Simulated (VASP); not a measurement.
Level of theory: PBEsol GGA, VASP's PBE PAW potentials (set 64) (plane waves; VASP).

VASP input:

**KPOINTS**
```
Automatic mesh
0
Gamma
9 9 9
0 0 0
```

### POSCAR
```
InP
1.0
  0.0000000000   2.6363792460   2.6363792460
  2.6363792460   0.0000000000   2.6363792460
  2.6363792460   2.6363792460   0.0000000000
In P
1 1
direct
  0.0000000000   0.0000000000   0.0000000000
  0.2500000000   0.2500000000   0.2500000000
```

INCAR:
```
SYSTEM  =  InP
PREC  =  Accurate; ENCUT  =  500; LREAL  =  .FALSE.
LASPH  =  .TRUE.
EDIFF  =  1E-6; NELM  =  100; ALGO  =  Normal
LMAXMIX  =  4
ISMEAR  =  0; SIGMA  =  0.05
GGA  =  PS
IBRION  =  2; NSW  =  40; ISIF  =  3
EDIFFG  =  -0.02; PSTRESS  =  450
LWAVE  =  .FALSE.; LCHARG  =  .FALSE.
```

POTCAR, in this order: In_d P (PBE.64 set). Program: vasp_std.

Task: Estimate the energy per atom (σ→0).

Result: 
```yaml
energy per atom (σ→0): -3.834 eV/atom
```

### OSZICAR
```
...
DAV:   7    -0.767381367112E+01    0.87615E-01   -0.38385E-01  1222   0.816E+00    0.156E+00
DAV:   8    -0.766871448348E+01    0.50992E-02   -0.40641E-02  1204   0.339E+00    0.873E-01
DAV:   9    -0.766856776828E+01    0.14672E-03   -0.22820E-03  1349   0.866E-01    0.435E-01
DAV:  10    -0.766860630440E+01   -0.38536E-04   -0.28934E-04  1427   0.383E-01    0.218E-01
DAV:  11    -0.766860359147E+01    0.27129E-05   -0.15253E-04  1284   0.249E-01    0.130E-01
DAV:  12    -0.766859719354E+01    0.63979E-05   -0.18807E-05  1079   0.622E-02    0.213E-02
DAV:  13    -0.766859726239E+01   -0.68852E-07   -0.30833E-06  1037   0.147E-02
   1 F= 0.26247252E+01 E0= 0.26247252E+01  d E =0.262473E+01
```

The structure was generated: InP was put into the zinc blende type (F-43m), its phase at ambient pressure. Under the pressure set here, real InP takes denser structures, so this is a squeezed, hypothetical cell, held in zinc blende by its symmetry. F and E0 in OSZICAR's last line include the pV term, which the energy per atom leaves out. It was relaxed first under an external pressure of 45 GPa.
